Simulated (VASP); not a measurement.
Calculation: PBE GGA, VASP's PBE PAW potentials (set 64) (plane waves; VASP).

The input files of a VASP run:

### POSCAR
```
Li2S
1.0
  0.0000000000   2.5938741490   2.5938741490
  2.5938741490   0.0000000000   2.5938741490
  2.5938741490   2.5938741490   0.0000000000
Li S
2 1
Cartesian
  1.2969370745   1.2969370745   1.2969370745
  3.8908112235   3.8908112235   3.8908112235
  0.0000000000   0.0000000000   0.0000000000
```

KPOINTS:
```
K-points
0
Gamma
  7 7 7
```

INCAR:
```
SYSTEM  =  Li2S
PREC  =  Accurate; ENCUT  =  620; LREAL  =  .FALSE.
LASPH  =  .TRUE.
EDIFF  =  1E-6; NELM  =  100; ALGO  =  Normal
ISMEAR  =  0; SIGMA  =  0.05
GGA  =  PE
IBRION  =  2; NSW  =  40; ISIF  =  3
EDIFFG  =  -0.02; PSTRESS  =  300
LWAVE  =  .FALSE.; LCHARG  =  .FALSE.
```

POTCAR, in this order: Li_sv S (PBE.64 set). Program: vasp_std.

Output of the run:

File OSZICAR:
```
       N       E                     dE             d eps       ncg     rms          rms(c)
DAV:   1     0.500728186073E+02    0.50073E+02   -0.64767E+03   400   0.136E+03
DAV:   2    -0.518889784217E+01   -0.55262E+02   -0.53057E+02   498   0.230E+02
DAV:   3    -0.115121651718E+02   -0.63233E+01   -0.63008E+01   688   0.634E+01
DAV:   4    -0.117124222536E+02   -0.20026E+00   -0.20011E+00   590   0.135E+01
DAV:   5    -0.117155307205E+02   -0.31085E-02   -0.31082E-02   614   0.151E+00    0.471E+00
DAV:   6    -0.114297868950E+02    0.28574E+00   -0.54055E-01   432   0.360E+00    0.371E+00
DAV:   7    -0.114084585983E+02    0.21328E-01   -0.21385E-01   558   0.245E+00    0.222E+00
DAV:   8    -0.114166765780E+02   -0.82180E-02   -0.29453E-02   498   0.130E+00    0.690E-01
DAV:   9    -0.114161107223E+02    0.56586E-03   -0.18348E-03   556   0.268E-01    0.156E-01
DAV:  10    -0.114163776487E+02   -0.26693E-03   -0.47573E-04   448   0.170E-01    0.742E-02
DAV:  11    -0.114163781567E+02   -0.50800E-06   -0.18476E-05   614   0.399E-02    0.206E-02
DAV:  12    -0.114163811260E+02   -0.29693E-05   -0.34408E-06   446   0.149E-02    0.655E-03
DAV:  13    -0.114163808856E+02    0.24046E-06   -0.17445E-07   260   0.478E-03
   1 F= -.48807522E+01 E0= -.48807522E+01  d E =-.488075E+01
       N       E                     dE             d eps       ncg     rms          rms(c)
DAV:   1    -0.111391546116E+02    0.27723E+00   -0.73106E+00   434   0.244E+01    0.589E+00
DAV:   2    -0.109030298980E+02    0.23612E+00   -0.90300E-01   524   0.827E+00    0.242E+00
DAV:   3    -0.108393439445E+02    0.63686E-01   -0.17653E-01   424   0.266E+00    0.163E+00
DAV:   4    -0.108373219039E+02    0.20220E-02   -0.10195E-02   590   0.742E-01    0.797E-01
DAV:   5    -0.108360511998E+02    0.12707E-02   -0.45136E-03   578   0.504E-01    0.196E-01
DAV:   6    -0.108359681742E+02    0.83026E-04   -0.50522E-04   524   0.233E-01    0.829E-02
DAV:   7    -0.108359716241E+02   -0.34499E-05   -0.27010E-05   530   0.486E-02    0.179E-03
DAV:   8    -0.108359713939E+02    0.23018E-06   -0.58715E-07   256   0.882E-03
   2 F= -.49576003E+01 E0= -.49576003E+01  d E =-.768481E-01
       N       E                     dE             d eps       ncg     rms          rms(c)
DAV:   1    -0.110207957601E+02   -0.18482E+00   -0.41355E-01   428   0.556E+00    0.125E+00
DAV:   2    -0.110075834338E+02    0.13212E-01   -0.66482E-02   566   0.191E+00    0.603E-01
DAV:   3    -0.110037373258E+02    0.38461E-02   -0.10013E-02   426   0.656E-01    0.325E-01
DAV:   4    -0.110035646191E+02    0.17271E-03   -0.58487E-04   626   0.174E-01    0.190E-01
DAV:   5    -0.110034890601E+02    0.75559E-04   -0.17032E-04   632   0.108E-01    0.405E-02
DAV:   6    -0.110034882377E+02    0.82234E-06   -0.31196E-05   550   0.583E-02    0.162E-02
DAV:   7    -0.110034885555E+02   -0.31774E-06   -0.14834E-06   342   0.122E-02
   3 F= -.49677033E+01 E0= -.49677033E+01  d E =-.869511E-01
```

OUTCAR:
```
------------------------ aborting loop because EDIFF is reached ----------------------------------------
  FORCE on cell =-STRESS in cart. coord.  units (eV):
  Direction    XX          YY          ZZ          XY          YZ          ZX
  --------------------------------------------------------------------------------------
  Total        6.0374730      6.0374730      6.0374730      0.0000000     -0.0000000      0.0000000
  in kB      300.0838835    300.0838835    300.0838835      0.0000000     -0.0000000      0.0000000
  external PRESSURE =       0.0838835 kB  Pullay stress =     300.0000000 kB
  volume of cell :       32.23
      direct lattice vectors                 reciprocal lattice vectors
     0.000000000  2.525986577  2.525986577    -0.197942461  0.197942461  0.197942461
     2.525986577 -0.000000000  2.525986577     0.197942461 -0.197942461  0.197942461
     2.525986577  2.525986577  0.000000000     0.197942461  0.197942461 -0.197942461
 POSITION                                       TOTAL-FORCE (eV/Angst)
 -----------------------------------------------------------------------------------
      1.26299      1.26299      1.26299        -0.000000     -0.000000     -0.000000
      3.78898      3.78898      3.78898         0.000000      0.000000      0.000000
      0.00000      0.00000      0.00000        -0.000000     -0.000000     -0.000000
 -----------------------------------------------------------------------------------
    total drift:                                0.000000     -0.000000      0.000000
  FREE ENERGIE OF THE ION-ELECTRON SYSTEM (eV)
  ---------------------------------------------------
  free  energy   TOTEN  =       -11.0034885555 eV

  energy  without entropy=      -11.0034885555  energy(sigma->0) =      -11.00348856
  enthalpy is  TOTEN    =        -4.9677032552 eV   P V=        6.0357853003

 reached required accuracy - stopping structural energy minimisation
```
(Selected blocks of OUTCAR.)

File CONTCAR:
```
Li2S
   1.00000000000000
     0.0000000000000000    2.5259865767000882    2.5259865767000882
     2.5259865767000882   -0.0000000000000000    2.5259865767000882
     2.5259865767000882    2.5259865767000882    0.0000000000000000
  Li              S
     2     1
Direct
     0.2500000000000000    0.2500000000000000    0.2500000000000000
     0.7500000000000000    0.7500000000000000    0.7500000000000000
     0.0000000000000000    0.0000000000000000    0.0000000000000000
```

Energy and stress use the plane-wave basis of the starting cell.

The compound is Li2S in the antifluorite structure. This run relaxes it under an external pressure of 30 GPa. Symmetry was kept, so distortions that lower it aren't found.
